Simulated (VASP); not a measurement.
A run of VASP 6.6.1 is set up as follows.

INCAR

```
SYSTEM = SiBC2
ALGO     = Fast           ! electronic algorithm
EDIFF    = 1E-6           ! SCF threshold, eV
ENCUT    = 520            ! plane-wave cutoff, eV
GGA      = CA             ! functional
ISIF     = 2              ! what is computed and relaxed
ISMEAR   = 1              ! smearing method
LASPH    = .TRUE.         ! aspherical terms in the spheres
LCHARG   = .TRUE.         ! write CHGCAR
LELF     = .TRUE.         ! ELF
LREAL    = .FALSE.        ! projectors in reciprocal space
LVHAR    = .TRUE.       
LWAVE    = .FALSE.        ! write WAVECAR
NBANDS   = 16             ! bands
NELM     = 60             ! most SCF steps
PREC     = Accurate       ! precision mode
SIGMA    = 0.15           ! smearing width, eV
```

KPOINTS

```
k-points
0
G
  4 5 1
  0 0 0
```

POSCAR

```
SiBC2
1.0
    3.7910200000      0.0000000000      0.0000000000
   -0.0524970000      2.7220480000      0.0000000000
    0.0000000000      0.0000000000     15.6282180000
B C Si
1 2 1
Direct
   -0.1427956110      0.4735886362      0.0058600411
    0.9237479304     -0.0182509640      0.0250516086
    0.7758679896      1.0418703124      0.1220064245
    0.4115156848      0.4903745268      0.1567352081
```

Potentials or basis: VASP PAW LDA potentials, release 64 (B, C, Si).

Launch:

```sh
$ cat potpaw_LDA.64/B/POTCAR potpaw_LDA.64/C/POTCAR potpaw_LDA.64/Si/POTCAR > POTCAR
$ mpirun -np 1 vasp_std > vasp.out
```

Task: What does it give for the band gap on the k mesh?

Result: None (metal or under the smearing width).

Task: Predict the largest force.

Result: 2.371 eV/Å.

Forces on the atoms (eV/Å):
```
B    1.250  0.903  0.364
C   -1.768 -0.673  1.430
C   -0.647 -0.326 -1.783
Si   1.165  0.096 -0.011
```

Caveat: the k mesh is coarse (spacing up to 0.46 Å⁻¹), so the values aren't converged.

Timing: the LDA single point behind this (4 atoms in its input) took 60 s on one MPI rank of AMD EPYC 7R43 (Zen 3). The host was shared with other jobs, which can slow a run.
